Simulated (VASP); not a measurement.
# Sr (Strontium): structure and properties in VASP

What structure does Sr (Strontium) take at this level, and what are its properties? The steps: full relaxation (PBEsol), second relaxation, density, ELF and potential (PBEsol), band structure (PBEsol), total and projected DOS (PBEsol) and field gradients at the nuclei (PBEsol). Left out of this account: 1 further run (phonons: it ended without a result to show). The start is a cell from a database of measured crystal structures.

Main program and level: VASP 6.6.1; PBEsol; plane waves and PAW (Sr_sv).

**1. Set-up**

Before any relaxation, the start is as follows. The structure is cubic, space group Fm-3m (No. 225). The conventional cell has a = 6.085 Å, b = 6.085 Å, c = 6.085 Å, α = 90.00°, β = 90.00°, γ = 90.00°. Nearest to Sr lie 12 Sr at 4.30 Å.

**2. Full relaxation (PBEsol)**

Properties are meant for the cell that this level of theory prefers, so cell and atoms are relaxed first (ISIF = 3) until forces and stress are small; EDIFFG sets the threshold. PBEsol restores the gradient expansion of exchange and is tuned for the cells of solids.

INCAR reads:

```
SYSTEM = Sr
PREC = Accurate
ENCUT = 400
EDIFF = 1E-06
NELM = 100
ISMEAR = 1
SIGMA = 0.2
LREAL = .FALSE.
ALGO = Normal
GGA = PS
NBANDS = 11
LORBIT = 11
LWAVE = .FALSE.
LCHARG = .FALSE.
KPAR = 2
IBRION = 2
NSW = 60
ISIF = 3
EDIFFG = -0.01
```

POSCAR reads:

```
Sr
1.0
    0.0000000000      3.0423500000      3.0423500000
    3.0423500000      0.0000000000      3.0423500000
    3.0423500000      3.0423500000      0.0000000000
Sr
1
Direct
    0.0000000000      0.0000000000      0.0000000000
```

KPOINTS reads:

```
Automatic mesh
0
Gamma
8 8 8
0 0 0
```

Potentials, in the order of the species: Sr_sv (PBE family, release 64).

Started as:

```sh
mpirun -np 2 vasp_std
```

The program printed:

```text
[banner, memory and clock lines left out]
running    2 mpi-ranks, on    1 nodes
 distrk:  each k-point on    1 cores,    2 groups
 distr:  one band on    1 cores,    1 groups

 POSCAR found type information on POSCAR Sr
 POSCAR found :  1 types and       1 ions
|                                                                             |
|               ----> ADVICE to this user running VASP <----                  |
|                                                                             |
|     You enforced a specific xc type in the INCAR file but a different       |
|     [... a line on the potential file left out ...]
|     I HOPE YOU KNOW WHAT YOU ARE DOING!                                     |
|                                                                             |

 LDA part: xc-table for (Slater+PW92), standard interpolation
 POSCAR, INCAR and KPOINTS ok, starting setup
 FFT: planning ... GRIDC
 FFT: planning ... GRID_SOFT
 FFT: planning ... GRID
 WAVECAR not read
 entering main loop
       N       E                     dE             d eps       ncg     rms          rms(c)
DAV:   1     0.289950407028E+02    0.28995E+02   -0.40530E+03   638   0.632E+02
DAV:   2    -0.514519766168E+00   -0.29510E+02   -0.29060E+02   770   0.131E+02
DAV:   3    -0.179384602834E+01   -0.12793E+01   -0.12629E+01   956   0.203E+01
DAV:   4    -0.183270937705E+01   -0.38863E-01   -0.38874E-01   814   0.357E+00
DAV:   5    -0.183399559125E+01   -0.12862E-02   -0.12861E-02   904   0.459E-01    0.115E+01
DAV:   6    -0.183190841458E+01    0.20872E-02   -0.59675E-03   759   0.857E-01    0.644E+00
DAV:   7    -0.183061489189E+01    0.12935E-02   -0.11208E-02   919   0.110E+00    0.250E-01
DAV:   8    -0.183055790141E+01    0.56990E-04   -0.58257E-04   876   0.154E-01    0.538E-02
DAV:   9    -0.183058174815E+01   -0.23847E-04   -0.78346E-05   968   0.438E-02    0.218E-02
DAV:  10    -0.183058723296E+01   -0.54848E-05   -0.51665E-06   773   0.187E-02    0.142E-02
DAV:  11    -0.183058650230E+01    0.73066E-06   -0.45692E-07   438   0.566E-03
   1 F= -.18305865E+01 E0= -.18316016E+01  d E =-.183059E+01
 curvature:   0.00 expect dE= 0.000E+00 dE for cont linesearch  0.000E+00
 trial: gam= 0.00000 g(F)=  0.953E-64 g(S)=  0.147E-01 ort = 0.000E+00 (trialstep = 0.100E+01)
 search vector abs. value=  0.147E-01
 bond charge predicted
       N       E                     dE             d eps       ncg     rms          rms(c)
DAV:   1    -0.197402771661E+01   -0.14344E+00   -0.33765E+00   776   0.131E+01    0.252E+00
DAV:   2    -0.187676094239E+01    0.97267E-01   -0.34991E-01   732   0.446E+00    0.117E+00
DAV:   3    -0.183508992488E+01    0.41671E-01   -0.20193E-01   970   0.248E+00    0.997E-01
DAV:   4    -0.183867017155E+01   -0.35802E-02   -0.43518E-03   730   0.516E-01    0.389E-01
DAV:   5    -0.184114387346E+01   -0.24737E-02   -0.52533E-03  1078   0.408E-01    0.180E-01
DAV:   6    -0.184153397068E+01   -0.39010E-03   -0.84974E-04  1092   0.169E-01    0.320E-02
DAV:   7    -0.184153060697E+01    0.33637E-05   -0.84863E-05  1133   0.493E-02    0.253E-02
DAV:   8    -0.184152505324E+01    0.55537E-05   -0.90694E-06  1216   0.179E-02    0.740E-03
DAV:   9    -0.184152399104E+01    0.10622E-05   -0.36292E-07   469   0.558E-03    0.146E-03
DAV:  10    -0.184152374110E+01    0.24994E-06   -0.11729E-07   358   0.220E-03
   2 F= -.18415237E+01 E0= -.18431892E+01  d E =-.109372E-01
[...]
3 F= -.18443580E+01 E0= -.18465751E+01  d E =-.137715E-01
 curvature:  -0.91 expect dE=-0.244E-04 dE for cont linesearch -0.244E-04
 ZBRENT: extrapolating
 opt :   1.8145  next Energy=    -1.844381 (dE=-0.138E-01)
 bond charge predicted
       N       E                     dE             d eps       ncg     rms          rms(c)
DAV:   1    -0.184513476179E+01   -0.77602E-03   -0.19116E-02   773   0.987E-01    0.223E-01
DAV:   2    -0.184457489268E+01    0.55987E-03   -0.20009E-03   716   0.339E-01    0.907E-02
DAV:   3    -0.184432735123E+01    0.24754E-03   -0.90199E-04   941   0.167E-01    0.792E-02
DAV:   4    -0.184435797160E+01   -0.30620E-04   -0.24655E-05   759   0.296E-02    0.359E-02
DAV:   5    -0.184437616265E+01   -0.18191E-04   -0.82696E-05   908   0.443E-02    0.788E-03
DAV:   6    -0.184437742348E+01   -0.12608E-05   -0.13626E-06   586   0.100E-02    0.150E-03
DAV:   7    -0.184437740942E+01    0.14063E-07   -0.69933E-08   334   0.260E-03
   4 F= -.18443774E+01 E0= -.18466508E+01  d E =-.137909E-01
 curvature:  -0.87 expect dE=-0.322E-06 dE for cont linesearch -0.322E-06
 trial: gam= 0.00000 g(F)=  0.203E-60 g(S)=  0.368E-06 ort =-0.737E-04 (trialstep = 0.116E+01)
 search vector abs. value=  0.368E-06
 reached required accuracy - stopping structural energy minimisation
```

Wall time 17 s (2 MPI ranks of AMD EPYC 7R43, shared host); peak memory 0.26 GiB; 32 s of CPU time.

Lines that name or quote the potential files are left out of all logs, and their timing lines are given in words.

OUTCAR, selected parts (step 2):

```text
ion  position               nearest neighbor table
   1  0.000  0.000  0.000-

  LATTYP: Found a face centered cubic cell.
 ALAT       =     6.0847000000

 Subroutine GETGRP returns: Found 48 space group operations
 (whereof 48 operations were pure point group operations)

The static configuration has the point symmetry O_h .

 Found     29 irreducible k-points:

   k-points           NKPTS =     29   k-points in BZ     NKDIM =     29   number of bands    NBANDS=     11

   dimension x,y,z NGX =    28 NGY =   28 NGZ =   28
   dimension x,y,z NGXF=    56 NGYF=   56 NGZF=   56

   ENCUT  =  400.0 eV  29.40 Ry    5.42 a.u.   7.02  7.02  7.02*2*pi/ulx,y,z

   NELECT =      10.0000    total number of electrons

 k-points in reciprocal lattice and weights: Automatic mesh
   0.00000000  0.00000000  0.00000000       0.002
   0.12500000  0.00000000  0.00000000       0.016
   0.25000000  0.00000000  0.00000000       0.016
   0.37500000  0.00000000  0.00000000       0.016
   0.50000000  0.00000000  0.00000000       0.008
   0.12500000  0.12500000  0.00000000       0.012
   0.25000000  0.12500000  0.00000000       0.047
   0.37500000  0.12500000  0.00000000       0.047
   0.50000000  0.12500000  0.00000000       0.047
[...]
-0.37500000  0.50000000  0.12500000       0.023
  -0.25000000  0.50000000  0.25000000       0.012

 average (electrostatic) potential at core
       1 -40.4693

 E-fermi :   1.7096

 k-point     1 :       0.0000    0.0000    0.0000
  band No.  band energies     occupation
      1     -34.7179      2.00000
      2     -16.6057      2.00000
      3     -16.6057      2.00000
      4     -16.6057      2.00000
      5      -2.0476      2.00000
      6       4.1005     -0.00000
      7       4.1005     -0.00000
      8       4.1005     -0.00000
      9       5.6757     -0.00000
     10       5.6757     -0.00000
    ...

 k-point     2 :       0.1250    0.0000    0.0000
  band No.  band energies     occupation
      1     -34.7151      2.00000
      2     -16.6430      2.00000
      3     -16.6106      2.00000
      4     -16.6106      2.00000
      5      -1.7826      2.00000
      6       3.7180     -0.00000
      7       4.2151     -0.00000
      8       4.2151     -0.00000
      9       5.5308     -0.00000
     10       5.5308     -0.00000
    ...

 k-point     3 :       0.2500    0.0000    0.0000
  band No.  band energies     occupation
      1     -34.7085      2.00000
      2     -16.7314      2.00000
      3     -16.6225      2.00000
      4     -16.6225      2.00000
      5      -1.0528      2.00000
      6       2.9829     -0.00000
      7       4.2633     -0.00000
      8       4.2633     -0.00000
      9       5.6169     -0.00000
     10       5.6169     -0.00000
    ...

  Total        0.0015954      0.0015954      0.0015954      0.0000000      0.0000000      0.0000000
  in kB        0.0494100      0.0494100      0.0494100      0.0000000      0.0000000      0.0000000
  external PRESSURE =       0.0494100 kB  Pullay stress =       0.0000000 kB

  energy-cutoff  :      400.00
  volume of cell :       51.73
      direct lattice vectors                 reciprocal lattice vectors
     0.000000000  2.957382140  2.957382140    -0.169068445  0.169068445  0.169068445
     2.957382140  0.000000000  2.957382140     0.169068445 -0.169068445  0.169068445
     2.957382140  2.957382140 -0.000000000     0.169068445  0.169068445 -0.169068445

 POSITION                                       TOTAL-FORCE (eV/Angst)
 -----------------------------------------------------------------------------------
      5.91476      2.95738      2.95738         0.000000     -0.000000      0.000000
 -----------------------------------------------------------------------------------
    total drift:                                0.000000      0.000000      0.000000

  FREE ENERGIE OF THE ION-ELECTRON SYSTEM (eV)
  ---------------------------------------------------
  free  energy   TOTEN  =        -1.8443774094 eV

  energy  without entropy=       -1.8511974622  energy(sigma->0) =       -1.84665076

 reached required accuracy - stopping structural energy minimisation

 total charge
# of ion       s       p       d       tot
------------------------------------------
    1        2.068   5.680   0.144   7.892

[... 3 further parts left out ...]
```

The k-mesh is coarse for a metal. The PAW data sets were made with PBE, which is usual practice but a small mismatch for other functionals. After so large a change of volume the plane waves of the start cell no longer fit, so the final stress carries a basis-set error. The run keeps the 48 symmetry operations of its start, so it cannot find a distortion of lower symmetry.

Relaxation path:

```
step  energy less that of the first step (eV)  largest force (eV/Å)  pressure (GPa)  volume (Å³)
   1                                   0.0000                0.0000           -0.91        56.32
   2                                  -0.0109                0.0000           -0.44        53.76
   3                                  -0.0138                0.0000           -0.04        51.91
   4                                  -0.0138                0.0000            0.00        51.73
```

| conventional cell, symmetrised | before | after | change |
| --- | --- | --- | --- |
| a (Å) | 6.085 | 5.915 | -2.8 % |
| b (Å) | 6.085 | 5.915 | -2.8 % |
| c (Å) | 6.085 | 5.915 | -2.8 % |
| volume (Å³/atom) | 56.32 | 51.73 | -8.1 % |

The relaxed structure:

```
Sr
1.0
     0.00000    2.95738    2.95738
     2.95738    0.00000    2.95738
     2.95738    2.95738    0.00000
Sr
1
Direct
  0.00000 0.00000 0.00000
```

This step gave:

| Item | Value |
| --- | --- |
| electrons | 10 |
| bands | 11 |
| irreducible k-points | 29 |
| symmetry operations | 48 |
| free energy (TOTEN) | -1.844 eV |
| energy at zero smearing | -1.847 eV |
| Fermi energy | 1.710 eV |
| pressure | 0.004941 GPa |
| metallic | yes |
| SCF cycles over all ionic steps | 37 |

It ends with forces that vanish by symmetry and a pressure of 0.00 GPa. The volume lies -8.1 % from that of the database's start, which holds the thermal and zero-point expansion of its experiment.

**3. Second relaxation**

A relaxation keeps the plane waves of the cell it began with, so it is repeated from the new cell, on a basis made for it.

INCAR is that of step 2.

POSCAR reads:

```
Sr
1.0
    0.0000000000      2.9573821399      2.9573821399
    2.9573821399      0.0000000000      2.9573821399
    2.9573821399      2.9573821399      0.0000000000
Sr
1
Direct
    0.0000000000      0.0000000000      0.0000000000
```

KPOINTS is that of step 2.

Started as:

```sh
mpirun -np 2 vasp_std
```

The program printed:

```text
[banner, memory and clock lines left out]
running    2 mpi-ranks, on    1 nodes
 distrk:  each k-point on    1 cores,    2 groups
 distr:  one band on    1 cores,    1 groups

 POSCAR found type information on POSCAR Sr
 POSCAR found :  1 types and       1 ions
 [... a notice as in an earlier step ...]

 LDA part: xc-table for (Slater+PW92), standard interpolation
 POSCAR, INCAR and KPOINTS ok, starting setup
 FFT: planning ... GRIDC
 FFT: planning ... GRID_SOFT
 FFT: planning ... GRID
 WAVECAR not read
 entering main loop
       N       E                     dE             d eps       ncg     rms          rms(c)
DAV:   1     0.280041004817E+02    0.28004E+02   -0.42092E+03   638   0.643E+02
DAV:   2    -0.639321668165E+00   -0.28643E+02   -0.28111E+02   731   0.135E+02
DAV:   3    -0.179290078464E+01   -0.11536E+01   -0.11455E+01   934   0.204E+01
DAV:   4    -0.184926629251E+01   -0.56366E-01   -0.56275E-01   809   0.429E+00
DAV:   5    -0.185015940940E+01   -0.89312E-03   -0.89310E-03   913   0.472E-01    0.121E+01
DAV:   6    -0.184619501421E+01    0.39644E-02   -0.57215E-03   835   0.824E-01    0.685E+00
DAV:   7    -0.184372176019E+01    0.24733E-02   -0.10776E-02   954   0.106E+00    0.237E-01
DAV:   8    -0.184366750549E+01    0.54255E-04   -0.41213E-04   831   0.133E-01    0.530E-02
DAV:   9    -0.184368739480E+01   -0.19889E-04   -0.71712E-05   991   0.417E-02    0.215E-02
DAV:  10    -0.184369143746E+01   -0.40427E-05   -0.50066E-06   742   0.181E-02    0.154E-02
DAV:  11    -0.184369093765E+01    0.49980E-06   -0.41395E-07   435   0.524E-03
   1 F= -.18436909E+01 E0= -.18459638E+01  d E =-.184369E+01
 curvature:   0.00 expect dE= 0.000E+00 dE for cont linesearch  0.000E+00
 trial: gam= 0.00000 g(F)=  0.733E-65 g(S)=  0.119E-05 ort = 0.000E+00 (trialstep = 0.100E+01)
 search vector abs. value=  0.119E-05
 reached required accuracy - stopping structural energy minimisation
```

Run time: 5.2 s. Hardware: 2 MPI ranks; peak memory 0.24 GiB; 9.5 s of CPU time.

OUTCAR, selected parts (step 3):

```text
  LATTYP: Found a face centered cubic cell.
 ALAT       =     5.9147642798

The static configuration has the point symmetry O_h .

 Found     29 irreducible k-points:

   ENCUT  =  400.0 eV  29.40 Ry    5.42 a.u.   6.82  6.82  6.82*2*pi/ulx,y,z

   NELECT =      10.0000    total number of electrons

 E-fermi :   1.7096

 k-point     1 :       0.0000    0.0000    0.0000
  band No.  band energies     occupation
      1     -34.7180      2.00000
      2     -16.6054      2.00000
      3     -16.6054      2.00000
      4     -16.6054      2.00000
      5      -2.0480      2.00000
      6       4.1006     -0.00000
      7       4.1006     -0.00000
      8       4.1006     -0.00000
      9       5.6759     -0.00000
     10       5.6759     -0.00000
    ...

 k-point     2 :       0.1250    0.0000    0.0000
  band No.  band energies     occupation
      1     -34.7152      2.00000
      2     -16.6427      2.00000
      3     -16.6103      2.00000
      4     -16.6103      2.00000
      5      -1.7829      2.00000
      6       3.7182     -0.00000
      7       4.2153     -0.00000
      8       4.2153     -0.00000
      9       5.5310     -0.00000
     10       5.5310     -0.00000
    ...

  Total        0.0028694      0.0028694      0.0028694      0.0000000      0.0000000     -0.0000000
  in kB        0.0888702      0.0888702      0.0888702      0.0000000      0.0000000     -0.0000000
  external PRESSURE =       0.0888702 kB  Pullay stress =       0.0000000 kB

  energy-cutoff  :      400.00
  volume of cell :       51.73
      direct lattice vectors                 reciprocal lattice vectors
     0.000000000  2.957382140  2.957382140    -0.169068445  0.169068445  0.169068445
     2.957382140  0.000000000  2.957382140     0.169068445 -0.169068445  0.169068445
     2.957382140  2.957382140  0.000000000     0.169068445  0.169068445 -0.169068445

 POSITION                                       TOTAL-FORCE (eV/Angst)
 -----------------------------------------------------------------------------------
      0.00000      0.00000      0.00000        -0.000000      0.000000      0.000000
 -----------------------------------------------------------------------------------
    total drift:                               -0.000000     -0.000000     -0.000000

  FREE ENERGIE OF THE ION-ELECTRON SYSTEM (eV)
  ---------------------------------------------------
  free  energy   TOTEN  =        -1.8436909377 eV

  energy  without entropy=       -1.8505094556  energy(sigma->0) =       -1.84596378

 total charge
# of ion       s       p       d       tot
------------------------------------------
    1        2.068   5.678   0.144   7.890

[... 6 parts as in an earlier step ...]

[... 5 further parts left out ...]
```

CONTCAR:

```
Sr
   1.00000000000000
     0.0000000000000000    2.9573821399000000    2.9573821399000000
     2.9573821399000000    0.0000000000000000    2.9573821399000000
     2.9573821399000000    2.9573821399000000    0.0000000000000000
  Sr
     1
Direct
     0.0000000000000000    0.0000000000000000    0.0000000000000000
```

Little changed from the start: no atom moved by 0.005 Å and no cell edge by 0.1 %.

Numbers from this step:

| Property | Result |
| --- | --- |
| energy at zero smearing | -1.846 eV |
| pressure | 0.008887 GPa |
| SCF cycles over all ionic steps | 11 |

It ends with forces that vanish by symmetry and a pressure of 0.01 GPa. The volume moved by under 0.01 %: the run met its threshold at the first step.

(Part 1 of 3 ends here.)

[Lines on the potential files, build, host, timing and source positions are cut from VASP's logs without a mark.]

[Logs are printed without paths, hosts, clocks, repeated set-up lines and the standing remarks that a program may print on its own settings, such as how far it seeks lower states.]

[Hosts, paths, dates, database ids (printed as entryN), source tags and the programs' standing remarks are cut or masked in the printed files.]

[A measured line is paired with the nearest computed mode of its activity, which favours agreement.]

[In band tables of VASP the shares of atoms and orbitals are scaled to a sum of 1 inside the atoms' spheres.]
